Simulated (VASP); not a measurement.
# Band edges against the vacuum: F-terminated Ge(111), part 3 of 3

Where do the bulk band edges lie against the vacuum outside F-terminated Ge(111)?

VASP 6.6.1, plane waves and PAW; the level of theory is named at each step.

So far. Step 4 (Band edges of the bulk): The run ends at a pressure of -0.19 GPa. Step 5 (Surface relaxation): The run ended after 12 ionic steps, 0.037 eV below its first step, once the forces on the free atoms met EDIFFG = -0.03.

## Step 6: Potential and states of the slab

Level of this step: PBE; plane waves and PAW (Ge, H, F) (VASP).

A static run writes the electrostatic potential without exchange and correlation (LVHAR), which is flat in the vacuum and gives the level to count from. The dipole correction cancels the field that unlike faces would set up across the vacuum.

The input, INCAR:

```
SYSTEM = Ge10HF
PREC = Normal
ENCUT = 440
EDIFF = 1E-06
NELM = 120
ISMEAR = 0
SIGMA = 0.03
LREAL = .FALSE.
ALGO = Fast
GGA = PE
NBANDS = 36
LORBIT = 11
LWAVE = .FALSE.
LCHARG = .TRUE.
KPAR = 4
IDIPOL = 3
LDIPOL = .TRUE.
DIPOL = 0.5 0.5 0.498
LVHAR = .TRUE.
LVACPOTAV = .TRUE.
NEDOS = 1500
```

The input, POSCAR:

```
Ge10HF
1.0
    4.0936498922      0.0000000000      0.0000000000
    2.0468249461      3.5452048009      0.0000000000
    0.0000000000      0.0000000000     33.5154173472
Ge H F
10 1 1
Direct
    0.3333333300      0.3333333300      0.2864035274
    0.6666666700      0.6666666700      0.3099580595
    0.6666666700      0.6666666700      0.3844620840
    0.0000000000      0.0000000000      0.4095470271
    0.0000000000      0.0000000000      0.4844562559
    0.3333333300      0.3333333300      0.5097082332
    0.3333333300      0.3333333300      0.5846767689
    0.6666666700      0.6666666700      0.6099697397
    0.6666666700      0.6666666700      0.6848420136
    0.0000000000      0.0000000000      0.7074833475
    0.3333333300      0.3333333300      0.2394900490
    0.0000000000      0.0000000000      0.7606577343
```

The input, KPOINTS:

```
Automatic mesh
0
Gamma
9 9 1
0 0 0
```

The input, KPOINTS_OPT:

```
Line mode
14
Line-mode
Reciprocal
  0.00000000   0.00000000   0.00000000 GAMMA
  0.00000000  -0.50000000   0.00000000 M

  0.00000000  -0.50000000   0.00000000 M
  0.33333333  -0.33333333   0.00000000 K

  0.33333333  -0.33333333   0.00000000 K
  0.00000000   0.00000000   0.00000000 GAMMA
```

PAW data sets: Ge, H and F (PBE family, release 64).

Launch:

```console
$ mpirun -np 4 vasp_std
```

The program printed:

```text
[... set-up lines as in an earlier step ...]
 entering main loop
       N       E                     dE             d eps       ncg     rms          rms(c)
DAV:   1     0.264462343298E+03    0.26446E+03   -0.14893E+04   864   0.881E+02
DAV:   2    -0.198800938982E+02   -0.28434E+03   -0.27157E+03  1224   0.175E+02
DAV:   3    -0.530339556663E+02   -0.33154E+02   -0.32653E+02  1052   0.658E+01
DAV:   4    -0.539405398660E+02   -0.90658E+00   -0.90081E+00  1132   0.118E+01
DAV:   5    -0.539648933756E+02   -0.24354E-01   -0.24336E-01  1172   0.175E+00    0.870E+00
RMM:   6    -0.527222224148E+02    0.12427E+01   -0.38588E+00  1051   0.672E+00    0.467E+00
RMM:   7    -0.525536889455E+02    0.16853E+00   -0.44586E-01  1040   0.227E+00    0.252E+00
RMM:   8    -0.525693232780E+02   -0.15634E-01   -0.30208E-01  1079   0.203E+00    0.602E-01
RMM:   9    -0.524967000938E+02    0.72623E-01   -0.46804E-02  1058   0.815E-01    0.268E-01
RMM:  10    -0.524988902260E+02   -0.21901E-02   -0.13569E-02  1092   0.401E-01    0.106E-01
RMM:  11    -0.524998596944E+02   -0.96947E-03   -0.39684E-03  1152   0.221E-01    0.564E-02
RMM:  12    -0.525002117652E+02   -0.35207E-03   -0.12209E-03  1074   0.124E-01    0.264E-02
RMM:  13    -0.525003093496E+02   -0.97584E-04   -0.40185E-04  1166   0.672E-02    0.165E-02
RMM:  14    -0.525004997327E+02   -0.19038E-03   -0.23353E-04  1094   0.500E-02    0.915E-03
RMM:  15    -0.525005448380E+02   -0.45105E-04   -0.74971E-05  1177   0.239E-02    0.749E-03
RMM:  16    -0.525006053861E+02   -0.60548E-04   -0.31288E-05  1021   0.162E-02    0.487E-03
RMM:  17    -0.525006444214E+02   -0.39035E-04   -0.21864E-05   994   0.127E-02    0.325E-03
RMM:  18    -0.525006951416E+02   -0.50720E-04   -0.10540E-05   967   0.820E-03    0.263E-03
RMM:  19    -0.525007147140E+02   -0.19572E-04   -0.30339E-06   876   0.458E-03    0.124E-03
RMM:  20    -0.525007351706E+02   -0.20457E-04   -0.27203E-06   877   0.395E-03    0.109E-03
RMM:  21    -0.525007364340E+02   -0.12634E-05   -0.39563E-07   643   0.180E-03    0.476E-04
RMM:  22    -0.525007384783E+02   -0.20443E-05   -0.34923E-07   674   0.171E-03    0.202E-04
RMM:  23    -0.525007385620E+02   -0.83748E-07   -0.34257E-08   413   0.860E-04
 -----------------------------------------------------------------------------
|                                                                             |
|           W    W    AA    RRRRR   N    N  II  N    N   GGGG   !!!           |
|           W    W   A  A   R    R  NN   N  II  NN   N  G    G  !!!           |
|           W    W  A    A  R    R  N N  N  II  N N  N  G       !!!           |
|           W WW W  AAAAAA  RRRRR   N  N N  II  N  N N  G  GGG   !            |
|           WW  WW  A    A  R   R   N   NN  II  N   NN  G    G                |
|           W    W  A    A  R    R  N    N  II  N    N   GGGG   !!!           |
|                                                                             |
|     Did not find any points to average over, which means that no vacuum     |
|     field-free region was found. Please increase the size of  your cell     |
|     in the dimension of the dipole correction to obtain accurate            |
|     workfunction values.                                                    |
|                                                                             |
 -----------------------------------------------------------------------------

   1 F= -.52500739E+02 E0= -.52500483E+02  d E =-.511609E-03
 Start KPOINTS_OPT (optional k-point list driver)
k-point batch [1-12\42]
       N       E                     dE             ncg
DAV:   1    -0.207797138267E+03   -0.55812E+04      872
DAV:   2    -0.346342334466E+04   -0.32556E+04     1148
DAV:   3    -0.390093555512E+04   -0.43751E+03     1120
DAV:   4    -0.391836375647E+04   -0.17428E+02     1216
DAV:   5    -0.391891694577E+04   -0.55319E+00     1224
DAV:   6    -0.391892833460E+04   -0.11389E-01     1264
DAV:   7    -0.391892865962E+04   -0.32502E-03     1240
DAV:   8    -0.391892866850E+04   -0.88762E-05     1128
DAV:   9    -0.391892866890E+04   -0.40461E-06      800
[...]
k-point batch [37-42\42]
       N       E                     dE             ncg
DAV:   1     0.601721966429E+04   -0.81088E+03      432
DAV:   2     0.437673052372E+04   -0.16405E+04      568
DAV:   3     0.414525199110E+04   -0.23148E+03      592
DAV:   4     0.413591098090E+04   -0.93410E+01      592
DAV:   5     0.413545735648E+04   -0.45362E+00      672
DAV:   6     0.413545273880E+04   -0.46177E-02      588
DAV:   7     0.413545253340E+04   -0.20540E-03      672
DAV:   8     0.413545253101E+04   -0.23860E-05      552
DAV:   9     0.413545253093E+04   -0.86341E-07      408
```

It took 2.8 min on 4 MPI ranks of Intel Xeon Platinum 8375C at 2.90GHz (Ice Lake), shared host; peak memory 1.9 GiB.

Parts of OUTCAR (step 6):

```text
   NELECT =      48.0000    total number of electrons

 dipolmoment           0.000000      0.000000      0.230278 electrons x Angstroem

 E-fermi :  -1.1618

 k-point     1 :       0.0000    0.0000    0.0000
  band No.  band energies     occupation
    ...
     21      -1.4485      2.00000
     22      -1.4485      2.00000
     23      -1.1880      1.78288
     24      -1.1647      1.10857
     25      -1.1647      1.10855
     26      -1.0613      0.00000
     27      -0.9155      0.00000
     28      -0.6676      0.00000
     29      -0.4625      0.00000
     30       1.1400      0.00000
    ...

  Total       -0.1169031     -0.1169031     -1.2776773      0.0000000      0.0000000      0.0000000
  in kB       -0.3850702     -0.3850702     -4.2085753      0.0000000      0.0000000      0.0000000
  external PRESSURE =      -1.6595719 kB  Pullay stress =       0.0000000 kB

 POSITION                                       TOTAL-FORCE (eV/Angst)
 -----------------------------------------------------------------------------------
      2.04682      1.18173      9.59893         0.000000     -0.000000      0.016068
      4.09365      2.36347     10.38837        -0.000000     -0.000000      0.013700
      4.09365      2.36347     12.88541         0.000000      0.000000      0.019730
      0.00000      0.00000     13.72614        -0.000000     -0.000000      0.013164
      0.00000      0.00000     16.23675         0.000000     -0.000000      0.019089
      2.04682      1.18173     17.08308         0.000000     -0.000000     -0.005855
      2.04682      1.18173     19.59569        -0.000000      0.000000     -0.025351
      4.09365      2.36347     20.44339         0.000000     -0.000000     -0.020327
      4.09365      2.36347     22.95277        -0.000000     -0.000000     -0.016333
      0.00000      0.00000     23.71160        -0.000000     -0.000000     -0.016068
      2.04682      1.18173      8.02661        -0.000000     -0.000000      0.011090
      0.00000      0.00000     25.49376         0.000000      0.000000     -0.008906
 -----------------------------------------------------------------------------------
    total drift:                                0.000013      0.000007     -0.000250

  FREE ENERGIE OF THE ION-ELECTRON SYSTEM (eV)
  ---------------------------------------------------
  free  energy   TOTEN  =       -52.5007385620 eV

  energy  without entropy=      -52.5002269526  energy(sigma->0) =      -52.50048276

 vacuum level on the upper side and lower side of the slab         6.063         3.191

[... 7 parts as in an earlier step ...]

[... 10 further parts left out ...]
```

This step gave:

| Property | Result |
| --- | --- |
| electronic cycles | 23 |
| Fermi energy | -1.162 eV |
| dipole moment | 0, 0, 0.2303 e·Å |
| vacuum levels | 6.063, 3.191 eV |
| work functions of the upper and lower face | 7.225, 4.353 eV |

The electronic bands at the labelled points (eV, zero at the Fermi level; # counts the bands kept):

```csv
point,#16,#17,#18,#19,#20,#21,#22,#23
Γ,-0.29,-0.29,-0.03,0.00,0.00,0.10,0.25,0.49
0.46 of the way,-1.40,-1.12,-0.98,-0.68,0.92,1.38,1.54,1.69
M,-2.04,-1.72,-1.60,-1.30,0.47,0.94,1.12,1.29
0.46 of the way,-2.51,-2.35,-1.98,-1.63,1.41,1.61,2.03,2.37
K,-2.41,-2.33,-2.23,-1.99,1.75,1.93,2.02,2.71
0.46 of the way,-2.20,-1.89,-1.84,-1.06,1.90,1.98,2.11,2.69
Γ,-0.29,-0.29,-0.03,0.00,0.00,0.10,0.25,0.49
```

Of the projections kept (Ge, H, F), the largest for each band there; the rest of the weight can lie on other orbitals:

```csv
point,#16,#17,#18,#19,#20,#21,#22,#23
Γ,Ge 0.97,Ge 0.97,Ge 0.95,Ge 0.98,Ge 0.98,Ge 1.00,Ge 0.99,Ge 1.00
M,Ge 0.95,Ge 0.92,Ge 0.94,Ge 0.94,Ge 0.94,Ge 1.00,Ge 0.99,Ge 0.95
K,Ge 0.98,Ge 1.00,Ge 0.92,Ge 0.88,Ge 0.94,Ge 0.97,Ge 0.99,Ge 0.86
Γ,Ge 0.97,Ge 0.97,Ge 0.95,Ge 0.98,Ge 0.98,Ge 1.00,Ge 0.99,Ge 1.00
```

Zero at the Fermi level. Table of planar average of the electrostatic potential by height:

```csv
height (Å),planar average of the electrostatic potential (eV)
0,5.24
1,4.35
2,4.35
3,4.35
4,4.35
5,4.35
6,4.35
7,4.23
8,2.60
9,-2.20
10,-9.18
11,-2.10
12,0.877
13,-6.96
14,-4.37
15,2.17
16,-4.48
17,-6.56
18,1.15
19,-2.17
20,-9.00
21,-2.58
22,1.30
23,-7.05
24,-4.66
25,2.91
26,5.46
27,7.20
28,7.22
29,7.23
30,7.23
31,7.23
32,7.23
33,7.23
```

Density of states in the PAW spheres, an atom over height of the layer and energy from the Fermi level.

Ten even steps from '0' (0.00 states/eV) to '9' (3.00 states/eV), each cell a mean:
```
000000000000
000000000000
000000000000
000000000000
000011110100
000111111100
011111111111
011110011100
011111111101
011001100000
010001110001
011000000009
000000000018
000000000013
000000000002
000000000000
000000000000
000000000000
000000000000
001001100000
001100001100
000000000000
```
Columns: height of the layer (Å) from 8 to 25.5 (not evenly spaced); rows upwards: energy from the Fermi level (eV) from -7.9 to 0.5.

Electrostatic potential energy in the ca plane at fractional y = 0.000, with atoms of Ge and F within 0.2 Å of it. With pseudopotentials it is smooth inside the atoms' cores, unlike the true potential.

Values in eV, 6 rows by 16 columns, each cell a mean:
```
  3   3   3   3   3   3   3   3   2   2   2   0 -19 -21  -9 -22
  3   3   3   3   3   3   3   3   1   0   1   1  -5  -5   0  -7
  3   3   3   3   3   3   3   2  -2  -4   0  -1  -2   1   2   0
  3   3   3   3   3   3   3   2  -1  -3   0   0  -2   1   2   0
  3   3   3   3   3   3   3   3   1   1   2   1  -9 -11  -2 -15
  3   3   3   3   3   3   3   3   2   2   2   0 -19 -19 -12 -16
```
Columns run along c (16.0 Å, from fractional 0.02 to 0.50 of the cell; values clipped at the 3rd and 97th percentile), rows up along a (4.1 Å). Atoms in or near the plane, at fractional coordinates: Ge at (0.41, 0.00), Ge at (0.48, 0.00).

Valence density in the ca plane at fractional y = 0.000, with atoms of Ge and F within 0.2 Å of it. It is the smooth field of the valence electrons, not physical close to the nuclei.

Ten steps, logarithmic in the rise over the least value, from '0' (0 e/Å³) to '9' (10 e/Å³), each cell a mean:
```
23210000000000001231124799620000000000000000
33210000010000001233323455310000000000000000
32210001111110011233221222100000000000000000
22111111222211111222210000000000000000000000
22211112233221111222110000000000000000000000
22211112333221111222100000000000000000000000
22211112232211111222110000000000000000000000
22111011122111011222211111000000000000000000
32210000111100001233322343200000000000000000
33210000000000001232233577520000000000000000
23210000000000001220024799620000000000000000
```
Columns run along c (16.0 Å, from fractional 0.50 to 0.97 of the cell), rows up along a (4.1 Å). Atoms in or near the plane, at fractional coordinates: Ge at (0.71, 0.00), F at (0.76, 0.00).

The map of layer states is cut here 0.5 eV above the Fermi level, so it leaves out the states above that.

The vacuum level lies 7.22 eV above the Fermi level at the upper face; the two faces differ by 2.87 eV, the step that the slab's dipole of 0.230 e·Å makes.

VASP counts the dipole in electrons times Å, so a positive number points the physical dipole along −c.

The program found no field-free point at its default tolerance, but its printed level agrees with the flat part of the planar average.

On this mesh the fine structure of the density of states is sampling noise, and high empty states may be cut by the number of bands.

## Step 7: Lining up bulk and slab

This step: band edges against the vacuum, PBE; plane waves and PAW (VASP 6.6.1).

No new run; the numbers come from the runs before.

Numbers from this step:

- ionisation energy: 7.205 eV
- offset spread: 0.003500 eV
- bulk gap: 0 eV
- slab gap: 0 eV

The averaged core potentials of the four middle atoms lie -4.317 eV from those of the bulk run. The Fermi level of the gapless bulk (3.174 eV), moved by that offset, is taken from the upper vacuum level (6.063 eV).

## Step 8: What came out

| Property | Result |
| --- | --- |
| ionisation energy | 7.21 eV |

**Reading.** The bulk Fermi level lies 7.21 eV below the vacuum of F-terminated Ge(111); the bulk gap is closed at this level, so no affinity is given. The offsets of the four middle atoms spread by 0.00 eV; a shift common to all four would not show in it. One thickness was run. Semilocal band edges put the valence top too high and the gap too small. Spin-orbit coupling, left out here, would raise the valence top further.

[Lines on the potential files, build, host, timing and source positions are cut from VASP's logs without a mark.]

[Logs are printed without paths, hosts, clocks, repeated set-up lines and the standing remarks that a program may print on its own settings, such as how far it seeks lower states.]

[Hosts, paths, dates, database ids (printed as entryN), source tags and the programs' standing remarks are cut or masked in the printed files.]

[Runs that stopped without an error message from VASP are left out.]

[In band tables of VASP the shares of atoms and orbitals are scaled to a sum of 1 inside the atoms' spheres.]
